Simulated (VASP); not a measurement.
# KCF2 (P1) in VASP: density of states with PBE

Aim: the density of states of KCF2 with PBE.

Program: VASP 6.6.1. These are calculated values, not measurements. Logs are shortened: lines on timing, memory, paths and dates and some standing lists are left out, and cuts for length are marked.

## Step 1: The structure

The typed cell holds 8 atoms: a = 5.451 Å, b = 5.147 Å, c = 5.561 Å, α = 115.45°, β = 114.72°, γ = 98.55°.

The cell was built by a generator and needn't be a form met in nature.

## Step 2: Density of states, PBE

POSCAR

```
KCF2
1.0
   -2.9010753700      2.9184055200      3.5753182200
    2.6691502800     -2.8665443300      3.3390373700
    3.0545613200      3.0200292800     -3.5321382700
K C F
2 2 4
Direct
    0.2644740000      0.2708870000      0.0204390000
    0.7472250000      0.7554140000      0.0089300000
    0.4794700000      0.9765110000      0.4795420000
    0.9910790000      0.4875650000      0.4816500000
    0.6452180000      0.1487670000      0.7951590000
    0.1565020000      0.3666990000      0.5111450000
    0.3650800000      0.8569110000      0.2045950000
    0.8545020000      0.6398570000      0.4834370000
```

INCAR.step1

```
  PREC = Accurate
  ENCUT = 520
  EDIFF = 1E-7
  ISMEAR = -1
  SIGMA = 0.1
  LREAL = False
  LASPH = True
  NELM = 100
  ALGO = Fast
  ISIF = 2
  LWAVE = False
  LCHARG = True
  GGA = PE
  NBANDS = 37
```

KPOINTS.step1

```
Automatic mesh
0
Gamma
  4 4 4
  0 0 0.5
```

INCAR.step2

```
  PREC = Accurate
  ENCUT = 520
  EDIFF = 1E-7
  ISMEAR = -5
  SIGMA = 0.1
  LREAL = False
  LASPH = True
  NELM = 100
  ALGO = Fast
  ISIF = 2
  LWAVE = False
  LCHARG = False
  GGA = PE
  LORBIT = 11
  NEDOS = 1001
  ICHARG = 11
```

KPOINTS.step2

```
Automatic mesh
0
Gamma
  6 6 6
```

Potentials or basis: VASP PAW PBE potentials, release 64 (K_sv, C, F).

On the command line:

```bash
> cat potpaw_PBE.64/K_sv/POTCAR potpaw_PBE.64/C/POTCAR potpaw_PBE.64/F/POTCAR > POTCAR
> cp INCAR.step1 INCAR
> cp KPOINTS.step1 KPOINTS
> mpirun -np 1 vasp_std > vasp.out
> cp INCAR.step2 INCAR
> cp KPOINTS.step2 KPOINTS
> mpirun -np 1 vasp_std > vasp.out
```

OUTCAR:

```text
PREC = Accurate
   ENCUT = 520
   EDIFF = 1E-7
   ISMEAR = -5
   LREAL = False
   LASPH = True
   NELM = 100
   ISIF = 2
   GGA = PE
   LORBIT = 11
   ICHARG = 11

 ion  position               nearest neighbor table
   1  0.264  0.271  0.020-   7 2.61   8 2.76   7 2.76   5 2.86   2 3.39   2 3.53
   2  0.747  0.755  0.009-   5 2.69   7 2.74   5 2.77   8 2.80   6 2.80   6 2.81   1 3.39   1 3.53

   3  0.479  0.977  0.480-   7 1.18   5 1.33
   4  0.991  0.488  0.482-   8 1.16   6 1.17
   5  0.645  0.149  0.795-   3 1.33   2 2.69   2 2.77   1 2.86
   6  0.157  0.367  0.511-   4 1.17   2 2.80   2 2.81
   7  0.365  0.857  0.205-   3 1.18   1 2.61   2 2.74   1 2.76
   8  0.855  0.640  0.483-   4 1.16   1 2.76   2 2.80

  LATTYP: Found a triclinic cell.
 ALAT       =     5.9405749148
 B/A-ratio  =     1.4251370367
 C/A-ratio  =     0.9176316292
 COS(alpha) =     0.0041707372
 COS(beta)  =     0.5261879693
 COS(gamma) =     0.7371114560

  Lattice vectors:

 A1 = (  -0.1534859500,  -5.9384348000,  -0.0431799500)
 A2 = (  -5.8771975500,  -6.0919197500,   0.1499209500)
 A3 = (   2.9010753700,  -2.9184055200,  -3.5753182200)

Analysis of symmetry for initial positions (statically):
=====================================================================
 Subroutine PRICEL returns:
 Original cell was already a primitive cell.

 Routine SETGRP: Setting up the symmetry group for a
 triclinic supercell.

 Subroutine GETGRP returns: Found  1 space group operations
 (whereof  1 operations were pure point group operations)
 out of a pool of  2 trial point group operations.

The static configuration has the point symmetry C_1 .

Analysis of symmetry for dynamics (positions and initial velocities):
=====================================================================
 Subroutine PRICEL returns:
 Original cell was already a primitive cell.

 Routine SETGRP: Setting up the symmetry group for a
 triclinic supercell.

 Subroutine GETGRP returns: Found  1 space group operations
 (whereof  1 operations were pure point group operations)
 out of a pool of  2 trial point group operations.

The dynamic configuration has the point symmetry C_1 .

 Subroutine INISYM returns: Found  1 space group operations
 (whereof  1 operations are pure point group operations),
 and found     1 'primitive' translations

----------------------------------------------------------------------------------------

                                     Primitive cell

  volume of cell :     117.2867

  direct lattice vectors                    reciprocal lattice vectors
    -2.901075370  2.918405520  3.575318220     0.000349914  0.167342919  0.143383217
     2.669150280 -2.866544330  3.339037370     0.179950273 -0.005746852  0.150705732
     3.054561320  3.020029280 -3.532138270     0.170466640  0.163955992  0.004488132

  length of vectors
     5.451259438  5.146902969  5.561197935     0.220369059  0.234792131  0.236559899

  position of ions in fractional coordinates (direct lattice)
     0.264474000  0.270887000  0.020439000
     0.747225000  0.755414000  0.008930000
     0.479470000  0.976511000  0.479542000
     0.991079000  0.487565000  0.481650000
     0.645218000  0.148767000  0.795159000
     0.156502000  0.366699000  0.511145000
     0.365080000  0.856911000  0.204595000
     0.854502000  0.639857000  0.483437000

  ion indices of the primitive-cell ions
   primitive index   ion index
                 1           1
                 2           2
                 3           3
                 4           4
                 5           5
                 6           6
                 7           7
                 8           8

----------------------------------------------------------------------------------------

 KPOINTS: Automatic mesh

Automatic generation of k-mesh.
 Grid dimensions read from file:
 generate k-points for:    6    6    6

 Generating k-lattice:

  Cartesian coordinates                     Fractional coordinates (reciprocal lattice)
     0.000058319  0.027890486  0.023897203     0.166666667  0.000000000 -0.000000000
     0.029991712 -0.000957809  0.025117622    -0.000000000  0.166666667  0.000000000
     0.028411107  0.027325999  0.000748022     0.000000000 -0.000000000  0.166666667

  Length of vectors
     0.036728176  0.039132022  0.039426650

  Shift w.r.t. Gamma in fractional coordinates (k-lattice)
     0.000000000  0.000000000  0.000000000

 TETIRR: Found    648 inequivalent tetrahedra from     1296

 Subroutine IBZKPT returns following result:
 ===========================================

 Found    112 irreducible k-points:

 Following reciprocal coordinates:
            Coordinates               Weight
  0.000000  0.000000  0.000000      1.000000
  0.166667  0.000000  0.000000      2.000000
  0.333333  0.000000 -0.000000      2.000000
  0.500000  0.000000 -0.000000      1.000000
  0.000000  0.166667 -0.000000      2.000000
  0.166667  0.166667  0.000000      2.000000
[... 16 lines left out ...]
  0.333333  0.000000  0.166667      2.000000
  0.500000  0.000000  0.166667      2.000000
 [... further k-points ...]
   k-points           NKPTS =    112   k-points in BZ     NKDIM =    112   number of bands    NBANDS=     32
   number of dos      NEDOS =   1001   number of ions     NIONS =      8
   total plane-waves  NPLWV =  70560
   dimension x,y,z NGX =    42 NGY =   40 NGZ =   42
   dimension x,y,z NGXF=    84 NGYF=   80 NGZF=   84
   ions per type =               2   2   4
   NGX,Y,Z   is equivalent  to a cutoff of  12.81, 12.92, 12.56 a.u.
   NGXF,Y,Z  is equivalent  to a cutoff of  25.62, 25.84, 25.11 a.u.
 SYSTEM =  unknown system
   PREC   = accura    normal or accurate (medium, high low for compatibility)
   ISTART =      0    job   : 0-new  1-cont  2-samecut
   ICHARG =     11    charge: 1-file 2-atom 10-const
   ISPIN  =      1    spin polarized calculation?
   LNONCOLLINEAR =      F non collinear calculations
   LSORBIT =      F    spin-orbit coupling
   LASPH  =      T    aspherical Exc in radial PAW
   ENCUT  =  520.0 eV  38.22 Ry    6.18 a.u.  10.14  9.57 10.34*2*pi/ulx,y,z
   NELM   =    100;   NELMIN=  2; NELMDL=  0     # of ELM steps
   EDIFF  = 0.1E-06   stopping-criterion for ELM
   LREAL  =      F    real-space projection
   EDIFFG = 0.1E-05   stopping-criterion for IOM
   NSW    =      0    number of steps for IOM
   IBRION =     -1    ionic relax: 0-MD 1-quasi-New 2-CG
   NFREE  =      0    steps in history (QN), initial steepest desc. (CG)
   ISIF   =      2    stress and relaxation
   ISYM   =      2    0-nonsym 1-usesym 2-fastsym
   POTIM  = 0.5000    time-step for ionic-motion
   TEBEG  =    0.0;   TEEND  =   0.0 temperature during run
   PSTRESS=    0.0 pullay stress
   NELECT =      54.0000    total number of electrons
   NUPDOWN=      -1.0000    fix difference up-down
   EMIN   =  10.00;   EMAX   =-10.00  energy-range for DOS
   EFERMI =   0.00;   METHOD = LEGACY
   ISMEAR =    -5;   SIGMA  =   0.10  broadening in eV -4-tet -1-fermi 0-gaus
   EFERMI_NEDOS =   21; number of points for ismear=-14 and -15
   IALGO  =     68    algorithm
   IMIX   =      4    mixing-type and parameters
     AMIX     =   0.40;   BMIX     =  1.00
     AMIX_MAG =   1.60;   BMIX_MAG =  1.00
  volume/ion in A,a.u.               =      14.66        98.94
  Fermi-wavevector in a.u.,A,eV,Ry     =   1.264124  2.388849 21.742252  1.598010
  Thomas-Fermi vector in A             =   2.397446
   LORBIT       =     11    0 simple, 1 ext, 2 COOP (PROOUT), +10 PAW based schemes
   GGA     = PE    functional components
   LHFCALC =     F    Hartree Fock is set to
   AEXX    =    0.0000 exact exchange contribution
   IVDW    =     0    specifies the selected vdW correction
   LEPSILON=     F    determine dielectric tensor
   LRPA    =     F    only Hartree local field effects (RPA)
 non-spin polarized calculation
 RMM-DIIS sequential band-by-band and
 Fermi weights with tetrahedron method with Bloechl corrections
  energy-cutoff  :      520.00
  volume of cell :      117.29
 maximum number of plane-waves:      3190
 NGX is ok and might be reduce to    42

 number of electron      53.9999998 magnetization

 Free energy of the ion-electron system (eV)
  ---------------------------------------------------
  ext. energy  EPLUGINS =         0.00000000
  ---------------------------------------------------
  free energy    TOTEN  =       -18.83531951 eV

  energy without entropy =      -18.83531951  energy(sigma->0) =      -18.83531951

 E-fermi :   4.1465     XC(G=0):  -9.1232

 val. band max:        4.1705575885   @ k =   0.5000   0.0000  -0.0000
 cond. band min:       4.1203460430   @ k =  -0.1667   0.1667   0.5000
 fundamental gap:     -0.0502115455
 Fermi energy:         4.1465248428

 k-point     1 :       0.0000    0.0000    0.0000
  band No.  band energies     occupation
      1     -28.7749      2.00000
      2     -28.3683      2.00000
      3     -28.2941      2.00000
      4     -28.1511      2.00000
      5     -27.8417      2.00000
      6     -24.7841      2.00000
[... 24 lines left out ...]
     31       6.6977      0.00000
     32       7.6436      0.00000

 k-point     2 :       0.1667    0.0000    0.0000
  band No.  band energies     occupation
      1     -28.7604      2.00000
      2     -28.3854      2.00000
      3     -28.2832      2.00000
      4     -28.1552      2.00000
      5     -27.8479      2.00000
      6     -24.7853      2.00000
[... 762 lines left out ...]
 k-point    24 :       0.5000    0.0000    0.1667
  band No.  band energies     occupation
      1     -28.7146      2.00000
      2     -28.4229      2.00000
      3     -28.2765      2.00000
      4     -28.1559      2.00000
      5     -27.8673      2.00000
      6     -24.7886      2.00000
[... 24 lines left out ...]
     31       7.6931      0.00000
     32       8.1654      0.00000

 [... further k-points ...]

------------------------ aborting loop because EDIFF is reached ----------------------------------------

  FORCE on cell =-STRESS in cart. coord.  units (eV):
  Direction    XX          YY          ZZ          XY          YZ          ZX
  --------------------------------------------------------------------------------------
  -------------------------------------------------------------------------------------
  Total       34.1367580     38.9515520      4.4088463     -4.5321697     -0.7469882     -1.5163018
  in kB      466.3199657    532.0917234     60.2263707    -61.9110122    -10.2041187    -20.7132096
  external PRESSURE =     352.8793533 kB  Pullay stress =       0.0000000 kB

 VOLUME and BASIS-vectors are now :
 -----------------------------------------------------------------------------
  energy-cutoff  :      520.00
  volume of cell :      117.29
      direct lattice vectors                 reciprocal lattice vectors
    -2.901075370  2.918405520  3.575318220     0.000349914  0.167342919  0.143383217
     2.669150280 -2.866544330  3.339037370     0.179950273 -0.005746852  0.150705732
     3.054561320  3.020029280 -3.532138270     0.170466640  0.163955992  0.004488132

 POSITION                                       TOTAL-FORCE (eV/Angst)
 -----------------------------------------------------------------------------------
      0.01821      0.05706      1.77789        -0.138890     -0.048357     -0.187067
     -0.12417      0.04225      5.16238        -0.074623      0.009163      0.330443
      2.68027      0.04831      3.28106         5.462340      5.130482     -7.360250
     -0.10258      2.94934      3.47017        -5.578256     -3.682208     -6.258299
      0.95412      3.85796     -0.00501         5.499369      5.417642      2.566714
      2.08607      0.94925     -0.02147        -7.539540     14.174186      3.494703
      1.85305     -0.77304      3.44388       -11.004549    -10.829152      4.623356
      0.70559      2.11960      3.48406        13.374148    -10.171754      2.790400
 -----------------------------------------------------------------------------------
    total drift:                               -0.001042      0.002137     -0.034643

  FREE ENERGIE OF THE ION-ELECTRON SYSTEM (eV)
  ---------------------------------------------------
  free  energy   TOTEN  =       -18.8353195097 eV

  energy  without entropy=      -18.8353195097  energy(sigma->0) =      -18.83531951

 total charge

# of ion       s       p       d       tot
------------------------------------------
    1        1.963   5.587   0.045   7.594
    2        1.963   5.588   0.046   7.596
    3        0.849   1.609   0.000   2.458
    4        0.858   1.813   0.000   2.671
    5        1.782   4.342   0.000   6.124
    6        1.791   4.461   0.000   6.252
    7        1.785   4.483   0.000   6.268
    8        1.792   4.470   0.000   6.261
--------------------------------------------------
tot         12.783  32.353   0.090  45.226
```

It took 6.6 min on 1 thread of Intel Xeon 6975P-C (Granite Rapids), shared host; peak memory 0.48 GiB.

Results:

```yaml
Valence_electrons_inside_the_program's_atomic_spheres: K 7.59, 7.60; C 2.46, 2.67; F 6.12, 6.25, 6.27, 6.26
```

Levels at points of the mesh, in eV from the Fermi level:
| k point | band 23 | band 24 | band 25 | band 26 | band 27 | band 28 | band 29 | band 30 | band 31 | band 32 |
| --- | --- | --- | --- | --- | --- | --- | --- | --- | --- | --- |
| (0.00, 0.00, 0.00) | -8.98 | -8.90 | -2.71 | -0.61 | 0.06 | 0.10 | 1.06 | 2.01 | 2.55 | 3.50 |
| (0.50, 0.00, 0.00) | -9.05 | -8.91 | -1.20 | -0.94 | 0.02 | 0.11 | 0.66 | 0.87 | 3.91 | 4.17 |
| (0.00, 0.50, 0.00) | -9.09 | -8.95 | -1.05 | -0.90 | -0.01 | 0.16 | 0.66 | 0.88 | 3.78 | 3.92 |
| (0.50, 0.50, 0.00) | -9.11 | -9.04 | -1.18 | -0.32 | -0.26 | 0.15 | 0.53 | 0.81 | 2.30 | 3.21 |
| (0.00, 0.00, 0.50) | -9.00 | -8.90 | -1.10 | -0.41 | -0.26 | 0.11 | 0.48 | 0.94 | 2.08 | 3.25 |
| (0.50, 0.00, 0.50) | -9.06 | -8.92 | -1.30 | -0.83 | 0.00 | 0.09 | 0.54 | 1.03 | 3.91 | 4.10 |
| (0.00, 0.50, 0.50) | -9.09 | -8.95 | -1.31 | -0.79 | -0.02 | 0.11 | 0.65 | 0.91 | 3.86 | 4.04 |
| (0.50, 0.50, 0.50) | -9.09 | -8.95 | -0.77 | -0.40 | -0.07 | -0.05 | 0.19 | 0.51 | 2.96 | 3.11 |

States per cell in windows of 1 eV (zero at the Fermi level; states under -8 eV left out):
```csv
from (eV),total,C3_p,C4_p,F5_p,F6_p,F8_p,F7_p
-8.0,0.00,0.00,0.00,0.00,0.00,0.00,0.00
-7.0,0.00,0.00,0.00,0.00,0.00,0.00,0.00
-6.0,0.00,0.00,0.00,0.00,0.00,0.00,0.00
-5.0,0.00,0.00,0.00,0.00,0.00,0.00,0.00
-4.0,0.00,0.00,0.00,0.00,0.00,0.00,0.00
-3.0,0.21,0.00,0.00,0.01,0.00,0.00,0.01
-2.0,1.70,0.07,0.03,0.13,0.05,0.04,0.08
-1.0,4.28,0.55,0.53,0.21,0.23,0.23,0.22
0.0,5.01,0.72,0.82,0.24,0.27,0.27,0.22
1.0,0.85,0.11,0.03,0.06,0.04,0.04,0.05
2.0,1.06,0.01,0.01,0.01,0.01,0.01,0.01
3.0,2.91,0.05,0.05,0.04,0.03,0.03,0.03
4.0,0.04,0.00,0.00,0.00,0.00,0.00,0.00
5.0,0.00,0.00,0.00,0.00,0.00,0.00,0.00
```

Caveat: the k mesh is coarse (spacing up to 0.37 Å⁻¹), so the values aren't converged; the standard files for N, O and F lose accuracy on very short bonds; tetrahedron occupations give inexact forces and stress in metals.
